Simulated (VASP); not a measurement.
An input for Quantum ESPRESSO's pw.x (written as the equivalent of a VASP run, and not itself run):

```
&CONTROL
  calculation = 'scf'
  pseudo_dir = './pseudo'
  outdir = './out'
  tprnfor = .true.
  tstress = .true.
/
&SYSTEM
  ibrav = 0
  nat = 2
  ntyp = 2
  ecutwfc = 60.3
  occupations = 'smearing'
  smearing = 'gaussian'
  degauss = 0.003675
  input_dft = 'vdw-df-ob86'
/
&ELECTRONS
  conv_thr = 7.3e-09
  electron_maxstep = 100
/
ATOMIC_SPECIES
  Tl 204.380 Tl.upf
  Br 79.904 Br.upf
CELL_PARAMETERS angstrom
     3.9625294    0.0000000    0.0000000
     0.0000000    3.9625294    0.0000000
     0.0000000    0.0000000    3.9625294
ATOMIC_POSITIONS crystal
  Tl   0.0000000  0.0000000  0.0000000
  Br   0.5000000  0.5000000  0.5000000
K_POINTS automatic
  7 7 7 0 0 0
```

Q: Translate this input to VASP (INCAR, KPOINTS, POSCAR, choice of POTCAR).

A: One answer among several that fit: 
INCAR:
```
SYSTEM = TlBr
PREC = Accurate
ENCUT = 520
EDIFF = 1E-7
NELM = 100
ALGO = Normal
LREAL = .FALSE.
LASPH = .TRUE.
ISMEAR = 0
SIGMA = 0.05
GGA = MK
PARAM1 = 0.1234
PARAM2 = 1.0
LUSE_VDW = .TRUE.
AGGAC = 0.0
LMAXMIX = 4
LWAVE = .FALSE.
LCHARG = .FALSE.
ISIF = 2
```

**POSCAR**
```
TlBr
3.9625290
  1.0000000952   0.0000000000   0.0000000000
  0.0000000000   1.0000000952   0.0000000000
  0.0000000000   0.0000000000   1.0000000952
Tl Br
1 1
Direct
  0.0000000000   0.0000000000   0.0000000000
  0.5000000000   0.5000000000   0.5000000000
```

### KPOINTS
```
Automatic mesh
0
Gamma
7 7 7
0 0 0
```

POTCAR, in this order: Tl_d Br (PBE.64 set). Program: vasp_std.

Limits of the translation: the potentials are each code's own (VASP's PAW set, PseudoDojo norm-conserving files in pw.x), so ENCUT and ecutwfc are chosen apart and not converted; conv_thr bounds pw.x's estimated SCF error, while EDIFF bounds the energy change between steps.

The compound is TlBr in the CsCl type structure. It was relaxed first.
